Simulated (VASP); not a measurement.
Method: vdW-DF2, VASP's PBE PAW potentials (set 64) (plane waves; VASP 6.6.1).

Input for VASP

File POSCAR:
```
K2S
1
    0.0000000000     3.6713078073     3.6713078073
    3.6713078073     0.0000000000     3.6713078073
    3.6713078073     3.6713078073     0.0000000000
K S
2 1
Direct
  0.2500000000   0.2500000000   0.2500000000
  0.7500000000   0.7500000000   0.7500000000
  0.0000000000   0.0000000000   0.0000000000
```

**KPOINTS**
```
Automatic mesh
0
Gamma
5 5 5
0 0 0
```

INCAR:
```
SYSTEM  =  K2S
PREC  =  Accurate; ENCUT  =  520; LREAL  =  .False.
LASPH  =  .True.
EDIFF  =  1E-7; NELM  =  100; ALGO  =  Normal
ISMEAR  =  0; SIGMA  =  0.05
GGA  =  ML; LUSE_VDW  =  .True.; AGGAC  =  0.0
ZAB_VDW  =  -1.8867
ISIF  =  2
LWAVE  =  .False.; LCHARG  =  .False.
```

POTCAR, in this order: K_sv S (PBE.64 set). Program: vasp_std.

Output of the run:

OSZICAR:
```
       N       E                     dE             d eps       ncg     rms          rms(c)
DAV:   1     0.168958233485E+03    0.16896E+03   -0.11423E+04   320   0.129E+03
DAV:   2     0.680894296798E+01   -0.16215E+03   -0.15974E+03   376   0.349E+02
DAV:   3    -0.560699390436E+01   -0.12416E+02   -0.12396E+02   624   0.746E+01
DAV:   4    -0.585949298100E+01   -0.25250E+00   -0.25246E+00   440   0.104E+01
DAV:   5    -0.587157293899E+01   -0.12080E-01   -0.12080E-01   560   0.137E+00    0.631E+00
DAV:   6    -0.418888165783E+01    0.16827E+01   -0.54354E+00   368   0.960E+00    0.570E+00
DAV:   7    -0.408933072906E+01    0.99551E-01   -0.12911E+00   400   0.423E+00    0.453E+00
DAV:   8    -0.407843766736E+01    0.10893E-01   -0.22882E-01   352   0.223E+00    0.901E-01
DAV:   9    -0.406236496436E+01    0.16073E-01   -0.88483E-02   344   0.109E+00    0.399E-01
DAV:  10    -0.406314567010E+01   -0.78071E-03   -0.77638E-03   408   0.462E-01    0.233E-01
DAV:  11    -0.406258061761E+01    0.56505E-03   -0.19780E-03   336   0.233E-01    0.845E-02
DAV:  12    -0.406253779250E+01    0.42825E-04   -0.95216E-04   456   0.101E-01    0.253E-02
DAV:  13    -0.406253337246E+01    0.44200E-05   -0.53739E-05   424   0.357E-02    0.158E-02
DAV:  14    -0.406253349894E+01   -0.12647E-06   -0.15476E-06   424   0.958E-03    0.104E-02
DAV:  15    -0.406253241077E+01    0.10882E-05   -0.61944E-06   344   0.144E-02    0.451E-03
DAV:  16    -0.406253243020E+01   -0.19432E-07   -0.34468E-07   336   0.364E-03
   1 F= -.40625324E+01 E0= -.40625324E+01  d E =-.109033E-11
```

File OUTCAR:
```
------------------------ aborting loop because EDIFF is reached ----------------------------------------
  FORCE on cell =-STRESS in cart. coord.  units (eV):
  Direction    XX          YY          ZZ          XY          YZ          ZX
  --------------------------------------------------------------------------------------
  Total        0.8754221      0.8754221      0.8754221      0.0000000      0.0000000     -0.0000000
  in kB       14.1721479     14.1721479     14.1721479      0.0000000      0.0000000     -0.0000000
  external PRESSURE =      14.1721479 kB  Pullay stress =       0.0000000 kB
  volume of cell :       98.97
      direct lattice vectors                 reciprocal lattice vectors
     0.000000000  3.671307807  3.671307807    -0.136191250  0.136191250  0.136191250
     3.671307807  0.000000000  3.671307807     0.136191250 -0.136191250  0.136191250
     3.671307807  3.671307807  0.000000000     0.136191250  0.136191250 -0.136191250
  FREE ENERGIE OF THE ION-ELECTRON SYSTEM (eV)
  ---------------------------------------------------
  free  energy   TOTEN  =        -4.0625324302 eV

  energy  without entropy=       -4.0625324302  energy(sigma->0) =       -4.06253243
```
(Selected blocks of OUTCAR.)

**OUTCAR**
```
 val. band max:       -0.4183242906   @ k =  -0.4000   0.4000   0.0000

 cond. band min:       1.7205754234   @ k =   0.0000   0.0000   0.0000


 Fermi energy:        -0.1847826586

 k-point     1 :       0.0000    0.0000    0.0000
  band No.  band energies     occupation
      1     -29.7666      2.00000
      2     -29.6759      2.00000
      3     -13.3484      2.00000
      4     -13.3484      2.00000
      5     -13.3484      2.00000
      6     -13.0923      2.00000
      7     -13.0923      2.00000
      8     -13.0923      2.00000
      9     -10.1265      2.00000
     10      -0.6330      2.00000
     11      -0.6330      2.00000
     12      -0.6330      2.00000
     13       1.7206      0.00000
     14       4.9123      0.00000
     15       4.9123      0.00000
     16       6.8031      0.00000

 k-point     2 :       0.2000    0.0000    0.0000
  band No.  band energies     occupation
      1     -29.7575      2.00000
      2     -29.6842      2.00000
      3     -13.3398      2.00000
      4     -13.3271      2.00000
      5     -13.3271      2.00000
      6     -13.1552      2.00000
      7     -13.1198      2.00000
      8     -13.1198      2.00000
      9     -10.0491      2.00000
     10      -0.8807      2.00000
     11      -0.5819      2.00000
     12      -0.5819      2.00000
     13       2.5037      0.00000
     14       4.9553      0.00000
     15       4.9553      0.00000
     16       6.0876      0.00000

 k-point     3 :       0.4000    0.0000    0.0000
  band No.  band energies     occupation
      1     -29.7343      2.00000
      2     -29.7063      2.00000
      3     -13.3345      2.00000
      4     -13.2683      2.00000
      5     -13.2683      2.00000
      6     -13.2415      2.00000
      7     -13.1887      2.00000
      8     -13.1887      2.00000
      9      -9.9338      2.00000
     10      -1.0616      2.00000
     11      -0.4982      2.00000
     12      -0.4982      2.00000
     13       3.6893      0.00000
...
```

The compound is K2S in the antifluorite structure. This cell is one point of a volume scan, at 0.94 of the reference volume.
